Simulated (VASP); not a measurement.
Computed with PBEsol GGA, VASP's PBE PAW potentials (set 64) (plane waves; VASP).

Input for VASP

### INCAR
```
SYSTEM = Ru
PREC = Accurate
ENCUT = 520
EDIFF = 1E-7
NELM = 100
ALGO = Normal
LREAL = .FALSE.
LASPH = .TRUE.
ISMEAR = 0
SIGMA = 0.05
GGA = PS
LMAXMIX = 4
LWAVE = .FALSE.
LCHARG = .FALSE.
LORBIT = 11
ICHARG = 11
```

**KPOINTS**
```
k-points along high-symmetry lines
10
Line-mode
Reciprocal
  0.000000   0.000000   0.000000 ! GAMMA
 -0.000000   0.500000   0.000000 ! M

 -0.000000   0.500000   0.000000 ! M
 -0.333333   0.666667   0.000000 ! K

 -0.333333   0.666667   0.000000 ! K
  0.000000   0.000000   0.000000 ! GAMMA

  0.000000   0.000000   0.000000 ! GAMMA
  0.000000   0.000000   0.500000 ! A

  0.000000   0.000000   0.500000 ! A
 -0.000000   0.500000   0.500000 ! L

 -0.000000   0.500000   0.500000 ! L
 -0.333333   0.666667   0.500000 ! H

 -0.333333   0.666667   0.500000 ! H
  0.000000   0.000000   0.500000 ! A

 -0.000000   0.500000   0.500000 ! L
 -0.000000   0.500000   0.000000 ! M

 -0.333333   0.666667   0.500000 ! H
 -0.333333   0.666667   0.000000 ! K
```

### POSCAR
```
Ru
1
    1.3459908724    -2.3313247300     0.0000000000
    1.3459908724     2.3313247300    -0.0000000000
    0.0000000000     0.0000000000     4.2453913865
Ru
2
Direct
  0.3333330000   0.6666670000   0.2500000000
  0.6666670000   0.3333330000   0.7500000000
```

POTCAR, in this order: Ru_pv (PBE.64 set). Program: vasp_std. Read from the step before: CHGCAR.

What VASP printed:

OSZICAR:
```
       N       E                     dE             d eps       ncg     rms          rms(c)
DAV:   1     0.284250759854E+03    0.28425E+03   -0.18342E+04  3240   0.175E+03
DAV:   2    -0.139698033489E+02   -0.29822E+03   -0.29250E+03  3482   0.495E+02
DAV:   3    -0.204557628743E+02   -0.64860E+01   -0.62364E+01  3418   0.768E+01
DAV:   4    -0.205364614368E+02   -0.80699E-01   -0.80502E-01  4244   0.727E+00
DAV:   5    -0.205377513478E+02   -0.12899E-02   -0.12897E-02  3622   0.787E-01
DAV:   6    -0.205378256549E+02   -0.74307E-04   -0.74307E-04  4750   0.112E-01
DAV:   7    -0.205378259546E+02   -0.29962E-06   -0.29928E-06  3224   0.822E-03
DAV:   8    -0.205378259577E+02   -0.31350E-08   -0.25644E-08  2212   0.649E-04
   1 F= -.20537826E+02 E0= -.20536487E+02  d E =-.267859E-02
```

OUTCAR:
```
 val. band max:       13.4565414239   @ k =  -0.3333   0.6667   0.2222

 cond. band min:      13.4871724468   @ k =   0.0000   0.5000   0.5000



 k-point     1 :       0.0000    0.0000    0.0000
  band No.  band energies     occupation
      1     -30.6379      2.00000
      2     -29.6425      2.00000
      3     -29.6425      2.00000
      4     -29.4579      2.00000
      5     -29.4579      2.00000
      6     -29.4054      2.00000
      7       4.8656      2.00000
      8       6.6518      2.00000
      9      10.3569      2.00000
     10      10.3569      2.00000
     11      10.5788      2.00000
     12      11.0719      2.00000
     13      11.0719      2.00000
     14      11.5891      2.00000
     15      11.5891      2.00000
     16      14.2723      0.00000
     17      14.2724      0.00000
     18      14.3482      0.00000

 k-point     2 :       0.0000    0.0556    0.0000
  band No.  band energies     occupation
      1     -30.6266      2.00000
      2     -29.6664      2.00000
      3     -29.6506      2.00000
      4     -29.4830      2.00000
      5     -29.4611      2.00000
      6     -29.4107      2.00000
      7       4.9830      2.00000
      8       6.7421      2.00000
      9      10.1131      2.00000
     10      10.4524      2.00000
     11      10.7932      2.00000
     12      11.0195      2.00000
     13      11.1599      2.00000
     14      11.4743      2.00000
     15      11.5149      2.00000
     16      13.1740      2.00000
     17      14.3199      0.00000
     18      15.6036      0.00000

 k-point     3 :       0.0000    0.1111    0.0000
  band No.  band energies     occupation
      1     -30.5934      2.00000
      2     -29.7354      2.00000
      3     -29.6738      2.00000
      4     -29.5545      2.00000
      5     -29.4706      2.00000
      6     -29.4267      2.00000
      7       5.3222      2.00000
      8       6.9896      2.00000
      9       9.7537      2.00000
     10      10.7343      2.00000
...
```

The density is held fixed in this step, so its total energy and stress have no physical meaning.

The crystal is Ru in the hcp structure. It was relaxed first. It is a metal: the "val. band max" and "cond. band min" above are only the highest filled and lowest empty levels at the sampled k-points, and the space between them is no band gap.
